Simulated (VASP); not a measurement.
# ZnPbN2 (chalcopyrite type (invented)) (I-42d) in VASP: single point with PBE

Aim: the single point of ZnPbN2 (chalcopyrite type (invented)) with PBE.

Program: VASP 6.6.1. These are calculated values, not measurements. Logs are shortened: lines on timing, memory, paths and dates and some standing lists are left out, and cuts for length are marked.

## Step 1: The cell of the first run

It takes space group I-42d (No. 122, tetragonal). The conventional cell has a = 4.928 Å, b = 4.928 Å, c = 9.857 Å, α = 90.00°, β = 90.00°, γ = 90.00°. Within 2.8 Å of Zn (site symmetry -4) lie 4 N at 2.13 Å. Pb (site symmetry -4) has 4 N at 2.13 Å within 2.8 Å. Within 2.8 Å of N (site symmetry 2) lie 2 Zn at 2.13 Å and 2 Pb at 2.13 Å.

## Step 2: Single point, PBE

Input file INCAR:

```
SYSTEM = ZnPbN2
ALGO = Normal
EDIFF = 1E-6
ENCUT = 520
GGA = PE
ISIF = 2
ISMEAR = 0
LASPH = .TRUE.
LCHARG = .FALSE.
LREAL = .FALSE.
LWAVE = .FALSE.
NBANDS = 46
NELM = 60
PREC = Accurate
SIGMA = 0.1
```

Input file KPOINTS:

```
k-points
0
G
  6 6 6
  0 0 0
```

Input file POSCAR:

```
ZnPbN2
1.0
   -2.4641300000      2.4641300000      4.9282600000
    2.4641300000     -2.4641300000      4.9282600000
    2.4641300000      2.4641300000     -4.9282600000
Zn Pb N
2 2 4
Direct
    0.0000000000      0.0000000000      0.0000000000
    0.7500000000      0.2500000000      0.5000000000
    0.5000000000      0.5000000000      0.0000000000
    0.2500000000      0.7500000000      0.5000000000
    0.3750000000      0.8750000000      0.0000000000
    0.8750000000      0.3750000000      0.0000000000
    0.1250000000      0.1250000000      0.5000000000
    0.6250000000      0.6250000000      0.5000000000
```

Potentials or basis: VASP PAW PBE potentials, release 64 (Zn, Pb_d, N).

Command:

```bash
> cat potpaw_PBE.64/Zn/POTCAR potpaw_PBE.64/Pb_d/POTCAR potpaw_PBE.64/N/POTCAR > POTCAR
> mpirun -np 1 vasp_std > vasp.out
```

OUTCAR:

```text
SYSTEM = ZnPbN2
   EDIFF = 1E-6
   ENCUT = 520
   GGA = PE
   ISIF = 2
   ISMEAR = 0
   LASPH = .TRUE.
   LREAL = .FALSE.
   NELM = 60
   PREC = Accurate

 ion  position               nearest neighbor table
   1  0.000  0.000  0.000-   5 2.13   6 2.13   7 2.13   8 2.13   3 3.48   4 3.48   4 3.48   4 3.48
                             3 3.48   3 3.48   4 3.48   3 3.48
   2  0.750  0.250  0.500-   6 2.13   7 2.13   8 2.13   5 2.13   4 3.48   3 3.48   3 3.48   3 3.48
                             4 3.48   3 3.48   4 3.48   4 3.48
   3  0.500  0.500  0.000-   5 2.13   6 2.13   8 2.13   7 2.13   4 3.48   4 3.48   2 3.48   1 3.48
                             2 3.48   4 3.48   2 3.48   1 3.48   4 3.48   1 3.48   2 3.48   1 3.48
   4  0.250  0.750  0.500-   5 2.13   7 2.13   8 2.13   6 2.13   3 3.48   1 3.48   3 3.48   2 3.48
                             1 3.48   3 3.48   1 3.48   2 3.48   1 3.48   2 3.48   3 3.48   2 3.48
   5  0.375  0.875  0.000-   1 2.13   2 2.13   3 2.13   4 2.13
   6  0.875  0.375  0.000-   1 2.13   3 2.13   4 2.13   2 2.13
   7  0.125  0.125  0.500-   2 2.13   3 2.13   4 2.13   1 2.13
   8  0.625  0.625  0.500-   1 2.13   2 2.13   4 2.13   3 2.13

  LATTYP: Found a body centered tetragonal cell.
 ALAT       =     4.9282600000
 C/A-ratio  =     2.0000000000

  Lattice vectors:

 A1 = (  -2.4641300000,   2.4641300000,   4.9282600000)
 A2 = (   2.4641300000,  -2.4641300000,   4.9282600000)
 A3 = (   2.4641300000,   2.4641300000,  -4.9282600000)

Analysis of symmetry for initial positions (statically):
=====================================================================
 Subroutine PRICEL returns:
 Original cell was already a primitive cell.

 Routine SETGRP: Setting up the symmetry group for a
 body centered tetragonal supercell.

 Subroutine GETGRP returns: Found  8 space group operations
 (whereof  4 operations were pure point group operations)
 out of a pool of 16 trial point group operations.

The static configuration has the point symmetry S_4 .
 The point group associated with its full space group is D_2d.

Analysis of symmetry for dynamics (positions and initial velocities):
=====================================================================
 Subroutine PRICEL returns:
 Original cell was already a primitive cell.

 Routine SETGRP: Setting up the symmetry group for a
 body centered tetragonal supercell.

 Subroutine GETGRP returns: Found  8 space group operations
 (whereof  4 operations were pure point group operations)
 out of a pool of 16 trial point group operations.

The dynamic configuration has the point symmetry S_4 .
 The point group associated with its full space group is D_2d.

 Subroutine INISYM returns: Found  8 space group operations
 (whereof  4 operations are pure point group operations),
 and found     1 'primitive' translations

----------------------------------------------------------------------------------------

                                     Primitive cell

  volume of cell :     119.6963

  direct lattice vectors                    reciprocal lattice vectors
    -2.464130000  2.464130000  4.928260000     0.000000000  0.202911372  0.101455686
     2.464130000 -2.464130000  4.928260000     0.202911372  0.000000000  0.101455686
     2.464130000  2.464130000 -4.928260000     0.202911372  0.202911372  0.000000000

  length of vectors
     6.035861160  6.035861160  6.035861160     0.226861811  0.226861811  0.286960015

  position of ions in fractional coordinates (direct lattice)
     0.000000000  0.000000000  0.000000000
     0.750000000  0.250000000  0.500000000
     0.500000000  0.500000000  0.000000000
     0.250000000  0.750000000  0.500000000
     0.375000000  0.875000000  0.000000000
     0.875000000  0.375000000  0.000000000
     0.125000000  0.125000000  0.500000000
     0.625000000  0.625000000  0.500000000

  ion indices of the primitive-cell ions
   primitive index   ion index
                 1           1
                 2           2
                 3           3
                 4           4
                 5           5
                 6           6
                 7           7
                 8           8

----------------------------------------------------------------------------------------

 KPOINTS: k-points

Automatic generation of k-mesh.
 Grid dimensions read from file:
 generate k-points for:    6    6    6

 Generating k-lattice:

  Cartesian coordinates                     Fractional coordinates (reciprocal lattice)
     0.000000000  0.033818562  0.016909281     0.166666667  0.000000000  0.000000000
     0.033818562  0.000000000  0.016909281     0.000000000  0.166666667  0.000000000
     0.033818562  0.033818562  0.000000000     0.000000000  0.000000000  0.166666667

  Length of vectors
     0.037810302  0.037810302  0.047826669

  Shift w.r.t. Gamma in fractional coordinates (k-lattice)
     0.000000000  0.000000000  0.000000000

 Subroutine IBZKPT returns following result:
 ===========================================

 Found     30 irreducible k-points:

 Following reciprocal coordinates:
            Coordinates               Weight
  0.000000  0.000000  0.000000      1.000000
  0.166667  0.000000  0.000000      8.000000
  0.333333  0.000000  0.000000      8.000000
  0.500000  0.000000  0.000000      4.000000
  0.166667  0.166667  0.000000      8.000000
  0.333333  0.166667  0.000000     16.000000
[... 16 lines left out ...]
 -0.333333 -0.333333  0.166667      8.000000
 -0.166667 -0.333333  0.166667      8.000000
 [... further k-points ...]
   k-points           NKPTS =     30   k-points in BZ     NKDIM =     30   number of bands    NBANDS=     46
   number of dos      NEDOS =    301   number of ions     NIONS =      8
   total plane-waves  NPLWV = 110592
   dimension x,y,z NGX =    48 NGY =   48 NGZ =   48
   dimension x,y,z NGXF=    96 NGYF=   96 NGZF=   96
   ions per type =               2   2   4
   NGX,Y,Z   is equivalent  to a cutoff of  13.22, 13.22, 13.22 a.u.
   NGXF,Y,Z  is equivalent  to a cutoff of  26.44, 26.44, 26.44 a.u.
 SYSTEM =  ZnPbN2
   PREC   = accura    normal or accurate (medium, high low for compatibility)
   ISTART =      0    job   : 0-new  1-cont  2-samecut
   ICHARG =      2    charge: 1-file 2-atom 10-const
   ISPIN  =      1    spin polarized calculation?
   LNONCOLLINEAR =      F non collinear calculations
   LSORBIT =      F    spin-orbit coupling
   LASPH  =      T    aspherical Exc in radial PAW
   ENCUT  =  520.0 eV  38.22 Ry    6.18 a.u.  11.22 11.22 11.22*2*pi/ulx,y,z
   NELM   =     60;   NELMIN=  2; NELMDL= -5     # of ELM steps
   EDIFF  = 0.1E-05   stopping-criterion for ELM
   LREAL  =      F    real-space projection
   EDIFFG = 0.1E-04   stopping-criterion for IOM
   NSW    =      0    number of steps for IOM
   IBRION =     -1    ionic relax: 0-MD 1-quasi-New 2-CG
   NFREE  =      0    steps in history (QN), initial steepest desc. (CG)
   ISIF   =      2    stress and relaxation
   ISYM   =      2    0-nonsym 1-usesym 2-fastsym
   POTIM  = 0.5000    time-step for ionic-motion
   TEBEG  =    0.0;   TEEND  =   0.0 temperature during run
   PSTRESS=    0.0 pullay stress
   NELECT =      72.0000    total number of electrons
   NUPDOWN=      -1.0000    fix difference up-down
   EMIN   =  10.00;   EMAX   =-10.00  energy-range for DOS
   EFERMI =   0.00;   METHOD = LEGACY
   ISMEAR =     0;   SIGMA  =   0.10  broadening in eV -4-tet -1-fermi 0-gaus
   EFERMI_NEDOS =   21; number of points for ismear=-14 and -15
   IALGO  =     38    algorithm
   IMIX   =      4    mixing-type and parameters
     AMIX     =   0.40;   BMIX     =  1.00
     AMIX_MAG =   1.60;   BMIX_MAG =  1.00
  volume/ion in A,a.u.               =      14.96       100.97
  Fermi-wavevector in a.u.,A,eV,Ry     =   1.381949  2.611505 25.984180  1.909783
  Thomas-Fermi vector in A             =   2.506686
   LORBIT       =      0    0 simple, 1 ext, 2 COOP (PROOUT), +10 PAW based schemes
   GGA     = PE    functional components
   LHFCALC =     F    Hartree Fock is set to
   AEXX    =    0.0000 exact exchange contribution
   IVDW    =     0    specifies the selected vdW correction
   LEPSILON=     F    determine dielectric tensor
   LRPA    =     F    only Hartree local field effects (RPA)
 non-spin polarized calculation
 Gauss-broadening in eV      SIGMA  =   0.10
  energy-cutoff  :      520.00
  volume of cell :      119.70
 maximum number of plane-waves:      3241
 NGX is ok and might be reduce to    48
   NGX = 23   NGY = 23   NGZ = 23

 number of electron      71.9999992 magnetization

 Free energy of the ion-electron system (eV)
  ---------------------------------------------------
  ext. energy  EPLUGINS =         0.00000000
  ---------------------------------------------------
  free energy    TOTEN  =       -38.35750031 eV

  energy without entropy =      -38.35651506  energy(sigma->0) =      -38.35700768

 E-fermi :   4.6268     XC(G=0): -10.7094

 val. band max:        4.5826194080   @ k =   0.0000   0.0000   0.0000
 cond. band min:       5.2173785224   @ k =  -0.1667  -0.1667   0.1667
 fundamental gap:      0.6347591144
 Fermi energy:         4.6268431152

 k-point     1 :       0.0000    0.0000    0.0000
  band No.  band energies     occupation
      1     -12.3709      2.00000
      2     -12.3709      2.00000
      3     -12.3114      2.00000
      4     -11.7017      2.00000
      5     -11.6788      2.00000
      6     -11.6788      2.00000
[... 38 lines left out ...]
     45      12.3346      0.00000
     46      13.3220      0.00000

 k-point     2 :       0.1667    0.0000    0.0000
  band No.  band energies     occupation
      1     -12.3877      2.00000
      2     -12.3604      2.00000
      3     -12.3069      2.00000
      4     -11.7709      2.00000
      5     -11.7101      2.00000
      6     -11.6583      2.00000
[... 1070 lines left out ...]
 k-point    24 :      -0.1667   -0.3333    0.1667
  band No.  band energies     occupation
      1     -12.4053      2.00000
      2     -12.3863      2.00000
      3     -12.2612      2.00000
      4     -11.8891      2.00000
      5     -11.6714      2.00000
      6     -11.6308      2.00000
[... 38 lines left out ...]
     45      13.2471      0.00000
     46      13.3810      0.00000

 [... further k-points ...]

------------------------ aborting loop because EDIFF is reached ----------------------------------------

  FORCE on cell =-STRESS in cart. coord.  units (eV):
  Direction    XX          YY          ZZ          XY          YZ          ZX
  --------------------------------------------------------------------------------------
  -------------------------------------------------------------------------------------
  Total        3.1093111      3.1093111      3.6072697      0.0000000      0.0000000      0.0000000
  in kB       41.6192182     41.6192182     48.2845697      0.0000000      0.0000000      0.0000000
  external PRESSURE =      43.8410020 kB  Pullay stress =       0.0000000 kB

 VOLUME and BASIS-vectors are now :
 -----------------------------------------------------------------------------
  energy-cutoff  :      520.00
  volume of cell :      119.70
      direct lattice vectors                 reciprocal lattice vectors
    -2.464130000  2.464130000  4.928260000     0.000000000  0.202911372  0.101455686
     2.464130000 -2.464130000  4.928260000     0.202911372  0.000000000  0.101455686
     2.464130000  2.464130000 -4.928260000     0.202911372  0.202911372  0.000000000

 POSITION                                       TOTAL-FORCE (eV/Angst)
 -----------------------------------------------------------------------------------
      0.00000      0.00000      0.00000        -0.000000      0.000000      0.000000
      0.00000      2.46413      2.46413        -0.000000      0.000000      0.000000
      0.00000      0.00000      4.92826        -0.000000      0.000000     -0.000000
      2.46413      0.00000      2.46413        -0.000000      0.000000     -0.000000
      1.23206     -1.23206      6.16032         1.677731      0.000000      0.000000
     -1.23206      1.23206      6.16032        -1.677731      0.000000     -0.000000
      1.23206      1.23206     -1.23206        -0.000000     -1.677731     -0.000000
      1.23206      1.23206      3.69620        -0.000000      1.677731      0.000000
 -----------------------------------------------------------------------------------
    total drift:                               -0.000003     -0.000003      0.000005

  FREE ENERGIE OF THE ION-ELECTRON SYSTEM (eV)
  ---------------------------------------------------
  free  energy   TOTEN  =       -38.3575003062 eV

  energy  without entropy=      -38.3565150573  energy(sigma->0) =      -38.35700768
```

It took 3.8 min on 1 thread of AMD EPYC 9R45 (Zen 5), shared host; peak memory 0.37 GiB.

Results:

```
Free energy            : -38.3575 eV
Pressure               : 4.4 GPa
Largest force          : 1.678 eV/Å
Band gap on the k mesh : zero (filled and empty bands touch)
```

Forces on the atoms (eV/Å):
```
Zn   0.000  0.000  0.000
Zn   0.000  0.000  0.000
Pb   0.000  0.000  0.000
Pb   0.000  0.000  0.000
N    1.678  0.000  0.000
N   -1.678  0.000  0.000
N    0.000 -1.678  0.000
N    0.000  1.678  0.000
```

Caveat: the cell stands under pressure; spin-orbit coupling is left out, which moves the levels of the heavy elements; forces of over 1 eV/Å act on the atoms, so gaps and moduli don't describe the material at rest.
